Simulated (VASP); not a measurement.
A VASP calculation is set up with these files.

**KPOINTS**
```
Automatic mesh
0
Gamma
2 2 2
0 0 0
```

**INCAR**
```
SYSTEM = In
PREC = Accurate
ENCUT = 400
EDIFF = 1E-6
NELM = 25
ALGO = VeryFast
LREAL = .FALSE.
LASPH = .TRUE.
ISMEAR = 1
SIGMA = 0.1
GGA = PE
LMAXMIX = 4
LWAVE = .FALSE.
LCHARG = .FALSE.
ISIF = 2
HFSCREEN = 0.2
AEXX = 0.25
LHFCALC = .TRUE.
PRECFOCK = Fast
ISYM = 3
```

POSCAR:
```
In
1
   -1.6575000000     1.6575000000     2.5245000000
    1.6575000000    -1.6575000000     2.5245000000
    1.6575000000     1.6575000000    -2.5245000000
In
1
Direct
  0.0000000000   0.0000000000   0.0000000000
```

POTCAR, in this order: In_d (PBE.64 set). Program: vasp_std.

Question: Does this input run properly? What does VASP do?

Answer: There is a fault: a hybrid functional was run with ALGO = VeryFast. The run did not converge; its last values are not results. Against the sound run, the energy per atom (σ→0) rises by 59.876 eV/atom; the pressure drops by 666.57 GPa.

File standard output:
```
 POSCAR found type information on POSCAR In
 POSCAR found :  1 types and       1 ions
 Reading from existing POTCAR
 Reading from existing POTCAR
 LDA part: xc-table for (Slater+PW92), standard interpolation
 POSCAR, INCAR and KPOINTS ok, starting setup
 WAVECAR not read
 entering main loop
       N       E                     dE             d eps       ncg     rms          rms(c)
RMM:   1    -0.917069531119E+03   -0.91707E+03   -0.45868E+03    40   0.117E+03
RMM:   2    -0.991635437711E+03   -0.74566E+02   -0.14860E+03    40   0.320E+02
RMM:   3    -0.987932542396E+03    0.37029E+01   -0.95628E+01    40   0.147E+02
RMM:   4    -0.989670527322E+03   -0.17380E+01   -0.17401E+01    40   0.690E+01
RMM:   5    -0.990650402911E+03   -0.97988E+00   -0.13357E+01    40   0.472E+01
RMM:   6    -0.990918376122E+03   -0.26797E+00   -0.55659E+01    40   0.448E+01
RMM:   7    -0.992135928185E+03   -0.12176E+01   -0.17739E+02    40   0.643E+01
RMM:   8    -0.991497256116E+03    0.63867E+00   -0.51634E+01    40   0.434E+01
RMM:   9    -0.989901665405E+03    0.15956E+01   -0.22174E+01   117   0.502E+01
RMM:  10    -0.989762373901E+03    0.13929E+00   -0.56923E-01   113   0.110E+01
RMM:  11    -0.989730750630E+03    0.31623E-01   -0.40162E-01   117   0.838E+00
RMM:  12    -0.989727684140E+03    0.30665E-02   -0.39790E-01   118   0.731E+00    0.354E+00
RMM:  13     0.566801573621E+02    0.10464E+04   -0.20417E+01   155   0.837E+01    0.534E+00
RMM:  14     0.557359620098E+02   -0.94420E+00   -0.14590E+00   119   0.157E+01    0.250E+00
RMM:  15     0.561587359470E+02    0.42277E+00   -0.61116E-01   116   0.985E+00    0.150E+00
RMM:  16     0.562854805843E+02    0.12674E+00   -0.49938E-01   117   0.848E+00    0.708E-01
RMM:  17     0.563257833757E+02    0.40303E-01   -0.49312E-01   122   0.863E+00    0.591E-01
RMM:  18     0.563330035976E+02    0.72202E-02   -0.49445E-01   129   0.836E+00    0.423E-01
RMM:  19     0.563410853175E+02    0.80817E-02   -0.48956E-01   129   0.828E+00    0.379E-01
RMM:  20     0.563412388725E+02    0.15356E-03   -0.49099E-01   129   0.837E+00    0.331E-01
RMM:  21     0.563426307223E+02    0.13918E-02   -0.49227E-01   137   0.848E+00    0.282E-01
RMM:  22     0.563421805691E+02   -0.45015E-03   -0.49490E-01   136   0.855E+00    0.227E-01
RMM:  23     0.563420883672E+02   -0.92202E-04   -0.49395E-01   137   0.861E+00    0.185E-01
RMM:  24     0.563421732345E+02    0.84867E-04   -0.49450E-01   134   0.861E+00    0.150E-01
RMM:  25     0.563422720526E+02    0.98818E-04   -0.49584E-01   137   0.861E+00

 -----------------------------------------------------------------------------
|                                                                             |
|           W    W    AA    RRRRR   N    N  II  N    N   GGGG   !!!           |
|           W    W   A  A   R    R  NN   N  II  NN   N  G    G  !!!           |
|           W    W  A    A  R    R  N N  N  II  N N  N  G       !!!           |
|           W WW W  AAAAAA  RRRRR   N  N N  II  N  N N  G  GGG   !            |
|           WW  WW  A    A  R   R   N   NN  II  N   NN  G    G                |
|           W    W  A    A  R    R  N    N  II  N    N   GGGG   !!!           |
|                                                                             |
|     The electronic self-consistency was not achieved in the given           |
|     number of steps (NELM). The forces and other quantities evaluated       |
|     might not be reliable so examine the results carefully. If you find     |
|     spurious results, we suggest increasing NELM, if you were close to      |
|     convergence or switching to a different ALGO or adjusting the           |
|     density mixing parameters otherwise.                                    |
|                                                                             |
 -----------------------------------------------------------------------------

   1 F= 0.56342272E+02 E0= 0.56344614E+02  d E =-.702451E-02
```

OUTCAR:
```
------------------------ aborting loop EDIFF was not reached (unconverged)  ----------------------------
  FORCE on cell =-STRESS in cart. coord.  units (eV):
  Direction    XX          YY          ZZ          XY          YZ          ZX
  --------------------------------------------------------------------------------------
  Total     -118.4809651   -118.4809651   -114.8807669      0.0000000      0.0000000      0.0000000
  in kB    -6842.5302350  -6842.5302350  -6634.6110530      0.0000000      0.0000000      0.0000000
  external PRESSURE =   -6773.2238410 kB  Pullay stress =       0.0000000 kB
  volume of cell :       27.74
      direct lattice vectors                 reciprocal lattice vectors
    -1.657500000  1.657500000  2.524500000     0.000000000  0.301659125  0.198059022
     1.657500000 -1.657500000  2.524500000     0.301659125  0.000000000  0.198059022
     1.657500000  1.657500000 -2.524500000     0.301659125  0.301659125  0.000000000
 POSITION                                       TOTAL-FORCE (eV/Angst)
 -----------------------------------------------------------------------------------
      0.00000      0.00000      0.00000        -0.000000      0.000000      0.000000
 -----------------------------------------------------------------------------------
    total drift:                                0.014764      0.001836     -0.002693
  FREE ENERGIE OF THE ION-ELECTRON SYSTEM (eV)
  ---------------------------------------------------
  free  energy   TOTEN  =        56.3422720526 eV

  energy  without entropy=       56.3492965579  energy(sigma->0) =       56.34461355

  exchange ACFDT corr.  =        -0.06070840  see jH, gK, PRB 81, 115126
```
(Selected blocks of OUTCAR.)

To mend it, set ALGO = Normal and raise NELM to 100: the mended run needs 36 electronic steps, more than the 25 allowed here.

The mended run (HSE06 screened hybrid, plane waves, VASP's PBE PAW potentials (set 64)) converges, and its OSZICAR ends with
```
   1 F= -.35334071E+01 E0= -.35310563E+01  d E =-.705237E-02
```

The compound is In in the bct structure. The cell was not relaxed at this level. The 2×2×2 k-mesh is far too coarse for a metal, so the mended run's energy and pressure are not converged with the mesh.
